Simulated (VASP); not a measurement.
# ZrPbO3 (Pm-3m) in VASP: single point with PBEsol

Aim: the single point of ZrPbO3 with PBEsol.

Program: VASP 6.6.1. These are calculated values, not measurements. Logs are shortened: lines on timing, memory, paths and dates and some standing lists are left out, and cuts for length are marked.

## (1) The cell of the first run

It takes space group Pm-3m (No. 221, cubic). Conventional cell: a = 4.141 Å, b = 4.141 Å, c = 4.141 Å, α = 90.00°, β = 90.00°, γ = 90.00°. Pb (site symmetry m-3m) has 12 O at 2.93 Å and 8 Zr at 3.59 Å within 3.9 Å. Within 2.7 Å of Zr (site symmetry m-3m) lie 6 O at 2.07 Å. Within 2.7 Å of O (site symmetry 4/mmm) lie 2 Zr at 2.07 Å.

## (2) Single point, PBEsol

Input file INCAR:

```
PREC = Accurate
ENCUT = 600
EDIFF = 1E-6
ISMEAR = 0
SIGMA = 0.02
LREAL = False
LASPH = True
NELM = 120
ALGO = Normal
ISIF = 2
LWAVE = False
LCHARG = True
GGA = PS
LELF = True
LVHAR = True
NBANDS = 30
GGA_COMPAT = False
```

Input file KPOINTS:

```
regular mesh
0
Gamma
  8 8 8
```

Input file POSCAR:

```
ZrPbO3
1.0
    4.1412233593      0.0000000000      0.0000000000
    0.0000000000      4.1412233593      0.0000000000
    0.0000000000      0.0000000000      4.1412233593
Pb Zr O
1 1 3
Direct
    0.0000000000      0.0000000000      0.0000000000
    0.5000000000      0.5000000000      0.5000000000
    0.5000000000      0.5000000000      0.0000000000
    0.0000000000      0.5000000000      0.5000000000
    0.5000000000      0.0000000000      0.5000000000
```

Potentials or basis: VASP PAW PBE potentials, release 64 (Pb_d, Zr_sv, O).

On the command line:

```console
cat potpaw_PBE.64/Pb_d/POTCAR potpaw_PBE.64/Zr_sv/POTCAR potpaw_PBE.64/O/POTCAR > POTCAR
mpirun -np 1 vasp_std > vasp.out
```

OUTCAR:

```text
PREC = Accurate
   ENCUT = 600
   EDIFF = 1E-6
   ISMEAR = 0
   LREAL = False
   LASPH = True
   NELM = 120
   ISIF = 2
   GGA = PS

 ion  position               nearest neighbor table
   1  0.000  0.000  0.000-   3 2.93   4 2.93   5 2.93   4 2.93   5 2.93   3 2.93   4 2.93   4 2.93
                             3 2.93   5 2.93   5 2.93   3 2.93   2 3.59   2 3.59   2 3.59   2 3.59
   2  0.500  0.500  0.500-   3 2.07   4 2.07   5 2.07   3 2.07   5 2.07   4 2.07   1 3.59   1 3.59
                             1 3.59   1 3.59   1 3.59   1 3.59   1 3.59   1 3.59
   3  0.500  0.500  0.000-   2 2.07   2 2.07   1 2.93   1 2.93   1 2.93   1 2.93
   4  0.000  0.500  0.500-   2 2.07   2 2.07   1 2.93   1 2.93   1 2.93   1 2.93
   5  0.500  0.000  0.500-   2 2.07   2 2.07   1 2.93   1 2.93   1 2.93   1 2.93

  LATTYP: Found a simple cubic cell.
 ALAT       =     4.1412233593

  Lattice vectors:

 A1 = (   4.1412233593,   0.0000000000,   0.0000000000)
 A2 = (   0.0000000000,   4.1412233593,   0.0000000000)
 A3 = (   0.0000000000,   0.0000000000,   4.1412233593)

Analysis of symmetry for initial positions (statically):
=====================================================================
 Subroutine PRICEL returns:
 Original cell was already a primitive cell.

 Routine SETGRP: Setting up the symmetry group for a
 simple cubic supercell.

 Subroutine GETGRP returns: Found 48 space group operations
 (whereof 48 operations were pure point group operations)
 out of a pool of 48 trial point group operations.

The static configuration has the point symmetry O_h .

Analysis of symmetry for dynamics (positions and initial velocities):
=====================================================================
 Subroutine PRICEL returns:
 Original cell was already a primitive cell.

 Routine SETGRP: Setting up the symmetry group for a
 simple cubic supercell.

 Subroutine GETGRP returns: Found 48 space group operations
 (whereof 48 operations were pure point group operations)
 out of a pool of 48 trial point group operations.

The dynamic configuration has the point symmetry O_h .

 Subroutine INISYM returns: Found 48 space group operations
 (whereof 48 operations are pure point group operations),
 and found     1 'primitive' translations

----------------------------------------------------------------------------------------

                                     Primitive cell

  volume of cell :      71.0209

  direct lattice vectors                    reciprocal lattice vectors
     4.141223359  0.000000000  0.000000000     0.241474539  0.000000000  0.000000000
     0.000000000  4.141223359  0.000000000     0.000000000  0.241474539  0.000000000
     0.000000000  0.000000000  4.141223359     0.000000000  0.000000000  0.241474539

  length of vectors
     4.141223359  4.141223359  4.141223359     0.241474539  0.241474539  0.241474539

  position of ions in fractional coordinates (direct lattice)
     0.000000000  0.000000000  0.000000000
     0.500000000  0.500000000  0.500000000
     0.500000000  0.500000000  0.000000000
     0.000000000  0.500000000  0.500000000
     0.500000000  0.000000000  0.500000000

  ion indices of the primitive-cell ions
   primitive index   ion index
                 1           1
                 2           2
                 3           3
                 4           4
                 5           5

----------------------------------------------------------------------------------------

 KPOINTS: regular mesh

Automatic generation of k-mesh.
 Grid dimensions read from file:
 generate k-points for:    8    8    8

 Generating k-lattice:

  Cartesian coordinates                     Fractional coordinates (reciprocal lattice)
     0.030184317  0.000000000  0.000000000     0.125000000  0.000000000  0.000000000
     0.000000000  0.030184317  0.000000000     0.000000000  0.125000000  0.000000000
     0.000000000  0.000000000  0.030184317     0.000000000  0.000000000  0.125000000

  Length of vectors
     0.030184317  0.030184317  0.030184317

  Shift w.r.t. Gamma in fractional coordinates (k-lattice)
     0.000000000  0.000000000  0.000000000

 Subroutine IBZKPT returns following result:
 ===========================================

 Found     35 irreducible k-points:

 Following reciprocal coordinates:
            Coordinates               Weight
  0.000000  0.000000  0.000000      1.000000
  0.125000  0.000000  0.000000      6.000000
  0.250000  0.000000  0.000000      6.000000
  0.375000  0.000000  0.000000      6.000000
  0.500000  0.000000  0.000000      3.000000
  0.125000  0.125000  0.000000     12.000000
[... 16 lines left out ...]
  0.375000  0.375000  0.125000     24.000000
  0.500000  0.375000  0.125000     24.000000
 [... further k-points ...]
   k-points           NKPTS =     35   k-points in BZ     NKDIM =     35   number of bands    NBANDS=     30
   number of dos      NEDOS =    301   number of ions     NIONS =      5
   total plane-waves  NPLWV =  46656
   dimension x,y,z NGX =    36 NGY =   36 NGZ =   36
   dimension x,y,z NGXF=    72 NGYF=   72 NGZF=   72
   ions per type =               1   1   3
   NGX,Y,Z   is equivalent  to a cutoff of  14.45, 14.45, 14.45 a.u.
   NGXF,Y,Z  is equivalent  to a cutoff of  28.90, 28.90, 28.90 a.u.
 SYSTEM =  unknown system
   PREC   = accura    normal or accurate (medium, high low for compatibility)
   ISTART =      0    job   : 0-new  1-cont  2-samecut
   ICHARG =      2    charge: 1-file 2-atom 10-const
   ISPIN  =      1    spin polarized calculation?
   LNONCOLLINEAR =      F non collinear calculations
   LSORBIT =      F    spin-orbit coupling
   LASPH  =      T    aspherical Exc in radial PAW
   ENCUT  =  600.0 eV  44.10 Ry    6.64 a.u.   8.27  8.27  8.27*2*pi/ulx,y,z
   NELM   =    120;   NELMIN=  2; NELMDL= -5     # of ELM steps
   EDIFF  = 0.1E-05   stopping-criterion for ELM
   LREAL  =      F    real-space projection
   EDIFFG = 0.1E-04   stopping-criterion for IOM
   NSW    =      0    number of steps for IOM
   IBRION =     -1    ionic relax: 0-MD 1-quasi-New 2-CG
   NFREE  =      0    steps in history (QN), initial steepest desc. (CG)
   ISIF   =      2    stress and relaxation
   ISYM   =      2    0-nonsym 1-usesym 2-fastsym
   POTIM  = 0.5000    time-step for ionic-motion
   TEBEG  =    0.0;   TEEND  =   0.0 temperature during run
   PSTRESS=    0.0 pullay stress
   NELECT =      44.0000    total number of electrons
   NUPDOWN=      -1.0000    fix difference up-down
   EMIN   =  10.00;   EMAX   =-10.00  energy-range for DOS
   EFERMI =   0.00;   METHOD = LEGACY
   ISMEAR =     0;   SIGMA  =   0.02  broadening in eV -4-tet -1-fermi 0-gaus
   EFERMI_NEDOS =   21; number of points for ismear=-14 and -15
   IALGO  =     38    algorithm
   IMIX   =      4    mixing-type and parameters
     AMIX     =   0.40;   BMIX     =  1.00
     AMIX_MAG =   1.60;   BMIX_MAG =  1.00
  volume/ion in A,a.u.               =      14.20        95.85
  Fermi-wavevector in a.u.,A,eV,Ry     =   1.395609  2.637318 26.500397  1.947724
  Thomas-Fermi vector in A             =   2.519044
   LORBIT       =      0    0 simple, 1 ext, 2 COOP (PROOUT), +10 PAW based schemes
   GGA     = PS    functional components
   LHFCALC =     F    Hartree Fock is set to
   AEXX    =    0.0000 exact exchange contribution
   IVDW    =     0    specifies the selected vdW correction
   LEPSILON=     F    determine dielectric tensor
   LRPA    =     F    only Hartree local field effects (RPA)
 non-spin polarized calculation
 Gauss-broadening in eV      SIGMA  =   0.02
  energy-cutoff  :      600.00
  volume of cell :       71.02
 maximum number of plane-waves:      2392
 NGX is ok and might be reduce to    36
   NGX = 17   NGY = 17   NGZ = 17

 number of electron      43.9999992 magnetization

 Free energy of the ion-electron system (eV)
  ---------------------------------------------------
  ext. energy  EPLUGINS =         0.00000000
  ---------------------------------------------------
  free energy    TOTEN  =       -41.10188617 eV

  energy without entropy =      -41.10188617  energy(sigma->0) =      -41.10188617

 E-fermi :   5.4891     XC(G=0): -11.2800

 val. band max:        5.4028522752   @ k =   0.5000   0.5000   0.0000
 cond. band min:       7.7330361021   @ k =   0.5000   0.0000   0.0000
 fundamental gap:      2.3301838269
 Fermi energy:         5.4890616286

 k-point     1 :       0.0000    0.0000    0.0000
  band No.  band energies     occupation
      1     -41.3399      2.00000
      2     -19.5833      2.00000
      3     -19.5833      2.00000
      4     -19.5833      2.00000
      5     -11.3345      2.00000
      6     -10.9186      2.00000
[... 22 lines left out ...]
     29      13.0617      0.00000
     30      13.0617      0.00000

 k-point     2 :       0.1250    0.0000    0.0000
  band No.  band energies     occupation
      1     -41.3393      2.00000
      2     -19.6299      2.00000
      3     -19.5822      2.00000
      4     -19.5822      2.00000
      5     -11.2635      2.00000
      6     -10.8956      2.00000
[... 22 lines left out ...]
     29      13.0899      0.00000
     30      13.6341      0.00000

 k-point     3 :       0.2500    0.0000    0.0000
  band No.  band energies     occupation
      1     -41.3379      2.00000
      2     -19.7384      2.00000
      3     -19.5797      2.00000
      4     -19.5797      2.00000
      5     -11.1486      2.00000
      6     -10.8330      2.00000
[... 22 lines left out ...]
     29      13.1431      0.00000
     30      14.7027      0.00000

 k-point     4 :       0.3750    0.0000    0.0000
  band No.  band energies     occupation
      1     -41.3364      2.00000
      2     -19.8418      2.00000
      3     -19.5772      2.00000
      4     -19.5772      2.00000
      5     -11.0702      2.00000
      6     -10.7548      2.00000
[... 616 lines left out ...]
     29      14.5257      0.00000
     30      16.7348      0.00000

 k-point    23 :       0.3750    0.3750    0.1250
  band No.  band energies     occupation
      1     -41.3323      2.00000
      2     -19.8318      2.00000
      3     -19.8304      2.00000
      4     -19.6163      2.00000
      5     -10.9390      2.00000
      6     -10.3170      2.00000
[... 22 lines left out ...]
     29      14.6747      0.00000
     30      17.2976      0.00000

 k-point    24 :       0.5000    0.3750    0.1250
  band No.  band energies     occupation
      1     -41.3317      2.00000
      2     -19.8721      2.00000
      3     -19.8295      2.00000
      4     -19.6151      2.00000
      5     -10.9588      2.00000
      6     -10.3120      2.00000
[... 22 lines left out ...]
     29      14.6567      0.00000
     30      17.4048      0.00000

 [... further k-points ...]

------------------------ aborting loop because EDIFF is reached ----------------------------------------

  FORCE on cell =-STRESS in cart. coord.  units (eV):
  Direction    XX          YY          ZZ          XY          YZ          ZX
  --------------------------------------------------------------------------------------
  -------------------------------------------------------------------------------------
  Total        0.0470510      0.0470510      0.0470510     -0.0000000      0.0000000     -0.0000000
  in kB        1.0614350      1.0614350      1.0614350     -0.0000000      0.0000000     -0.0000000
  external PRESSURE =       1.0614350 kB  Pullay stress =       0.0000000 kB

 VOLUME and BASIS-vectors are now :
 -----------------------------------------------------------------------------
  energy-cutoff  :      600.00
  volume of cell :       71.02
      direct lattice vectors                 reciprocal lattice vectors
     4.141223359  0.000000000  0.000000000     0.241474539  0.000000000  0.000000000
     0.000000000  4.141223359  0.000000000     0.000000000  0.241474539  0.000000000
     0.000000000  0.000000000  4.141223359     0.000000000  0.000000000  0.241474539

 POSITION                                       TOTAL-FORCE (eV/Angst)
 -----------------------------------------------------------------------------------
      0.00000      0.00000      0.00000         0.000000      0.000000      0.000000
      2.07061      2.07061      2.07061         0.000000      0.000000      0.000000
      2.07061      2.07061      0.00000         0.000000      0.000000      0.000000
      0.00000      2.07061      2.07061         0.000000      0.000000      0.000000
      2.07061      0.00000      2.07061         0.000000      0.000000      0.000000
 -----------------------------------------------------------------------------------
    total drift:                                0.000000      0.000000      0.000000

  FREE ENERGIE OF THE ION-ELECTRON SYSTEM (eV)
  ---------------------------------------------------
  free  energy   TOTEN  =       -41.1018861719 eV

  energy  without entropy=      -41.1018861719  energy(sigma->0) =      -41.10188617
```

It took 68 s on 1 thread of Intel Xeon (Emerald Rapids), shared host; peak memory 0.26 GiB.

Results:

```yaml
Free_energy: -41.1019 eV
Pressure: 0.1 GPa
Band_gap_on_the_k_mesh: 2.33 eV (least direct gap 2.36 eV)
```

Caveat: the PAW data sets were made with another functional, which shifts forces and pressure a little; spin-orbit coupling is left out, which moves the levels of the heavy elements. A k mesh can miss the band edges.
